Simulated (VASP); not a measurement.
Computed with PBE GGA, VASP's PBE PAW potentials (set 64) (plane waves; VASP).

The input files of a VASP run:

KPOINTS:
```
k-points along high-symmetry lines
8
Line-mode
Reciprocal
  0.000000   0.000000   0.000000 ! GAMMA
  0.500000  -0.500000   0.000000 ! Y

  0.500000  -0.500000   0.000000 ! Y
  0.634025  -0.365975   0.000000 ! C_0

  0.365975   0.365975   0.000000 ! SIGMA_0
  0.000000   0.000000   0.000000 ! GAMMA

  0.000000   0.000000   0.000000 ! GAMMA
  0.000000   0.000000  -0.500000 ! Z

  0.000000   0.000000  -0.500000 ! Z
  0.365975   0.365975  -0.500000 ! A_0

  0.634025  -0.365975  -0.500000 ! E_0
  0.500000  -0.500000  -0.500000 ! T

  0.500000  -0.500000  -0.500000 ! T
  0.500000  -0.500000   0.000000 ! Y

  0.000000   0.000000   0.000000 ! GAMMA
  0.500000   0.000000   0.000000 ! S

  0.500000   0.000000   0.000000 ! S
  0.500000   0.000000  -0.500000 ! R

  0.500000   0.000000  -0.500000 ! R
  0.000000   0.000000  -0.500000 ! Z

  0.000000   0.000000  -0.500000 ! Z
  0.500000  -0.500000  -0.500000 ! T
```

### INCAR
```
# general
SYSTEM  = HgBr2
PREC    = Accurate
ENCUT   = 400   # plane-wave cut-off (eV)
LREAL   = .False.
LASPH   = .True.
ICHARG  = 11   # fixed density

# electronic loop
EDIFF   = 1E-7   # SCF stop (eV)
NELM    = 100   # most electronic steps
ALGO    = Normal   # blocked Davidson
LMAXMIX = 6

# smearing
ISMEAR  = 0
SIGMA   = 0.05   # width (eV)

# functional
GGA     = PE   # PBE

# output
LWAVE   = .False.
LCHARG  = .False.
LORBIT  = 11   # lm-projected
```

**POSCAR**
```
HgBr2
1
    2.5428659511    -3.4882807744     0.0000000000
    2.5428659511     3.4882807744     0.0000000000
    0.0000000000     0.0000000000    13.9874111751
Hg Br
2 4
Direct
  0.6218901241   0.3781098759   0.8328501993
  0.3781098759   0.6218901241   0.3328501993
  0.6437601426   0.3562398574   0.4503799031
  0.3562398574   0.6437601426   0.9503799031
  0.8902903815   0.1097096185   0.7167698976
  0.1097096185   0.8902903815   0.2167698976
```

POTCAR, in this order: Hg Br (PBE.64 set). Program: vasp_std. Read from the step before: CHGCAR.

Output

**OSZICAR**
```
       N       E                     dE             d eps       ncg     rms          rms(c)
DAV:   1     0.351355004777E+03    0.35136E+03   -0.19707E+04  5456   0.115E+03
DAV:   2     0.184063216635E+02   -0.33295E+03   -0.32545E+03  6871   0.281E+02
DAV:   3    -0.894429302691E+01   -0.27351E+02   -0.27233E+02  6261   0.802E+01
DAV:   4    -0.930943079328E+01   -0.36514E+00   -0.36459E+00  5989   0.100E+01
DAV:   5    -0.931510907848E+01   -0.56783E-02   -0.56758E-02  6483   0.116E+00
DAV:   6    -0.931526522665E+01   -0.15615E-03   -0.15615E-03  6144   0.173E-01
DAV:   7    -0.931527095858E+01   -0.57319E-05   -0.57314E-05  6495   0.279E-02
DAV:   8    -0.931527116168E+01   -0.20310E-06   -0.20313E-06  5438   0.478E-03
DAV:   9    -0.931527117217E+01   -0.10494E-07   -0.10467E-07  4728   0.105E-03
   1 F= -.93152712E+01 E0= -.93152712E+01  d E =-.960838E-15
```

### OUTCAR
```
 val. band max:       -2.2224657496   @ k =   0.0000   0.0000   0.0000

 cond. band min:       0.4227735605   @ k =   0.0000   0.0000   0.0000



 k-point     1 :       0.0000    0.0000    0.0000
  band No.  band energies     occupation
      1     -15.6763      2.00000
      2     -15.6352      2.00000
      3     -15.2866      2.00000
      4     -15.2372      2.00000
      5      -8.1539      2.00000
      6      -8.1175      2.00000
      7      -7.5603      2.00000
      8      -7.5602      2.00000
      9      -7.5523      2.00000
     10      -7.5421      2.00000
     11      -7.0884      2.00000
     12      -7.0884      2.00000
     13      -7.0136      2.00000
     14      -7.0127      2.00000
     15      -5.1225      2.00000
     16      -4.9997      2.00000
     17      -3.7895      2.00000
     18      -3.5454      2.00000
     19      -2.7044      2.00000
     20      -2.5189      2.00000
     21      -2.5115      2.00000
     22      -2.4175      2.00000
     23      -2.4138      2.00000
     24      -2.4070      2.00000
     25      -2.3335      2.00000
     26      -2.2225      2.00000
     27       0.4228      0.00000
     28       1.0421      0.00000
     29       2.8764      0.00000
     30       3.0027      0.00000
     31       4.1472      0.00000

 k-point     2 :       0.0714   -0.0714    0.0000
  band No.  band energies     occupation
      1     -15.6638      2.00000
      2     -15.6233      2.00000
      3     -15.2865      2.00000
      4     -15.2382      2.00000
      5      -8.1473      2.00000
      6      -8.1105      2.00000
      7      -7.5493      2.00000
      8      -7.5489      2.00000
      9      -7.5426      2.00000
     10      -7.5329      2.00000
     11      -7.0922      2.00000
     12      -7.0919      2.00000
     13      -7.0182      2.00000
     14      -7.0173      2.00000
     15      -5.1331      2.00000
     16      -5.0243      2.00000
     17      -3.8112      2.00000
     18      -3.5790      2.00000
...
```

The density is held fixed in this step, so its total energy and stress have no physical meaning. Unless said otherwise, spin-orbit coupling is left out, though it shifts the bands of the heavy elements here.

The compound is HgBr2 in the sg36 structure. It was relaxed first, which changed the volume by +27 %.
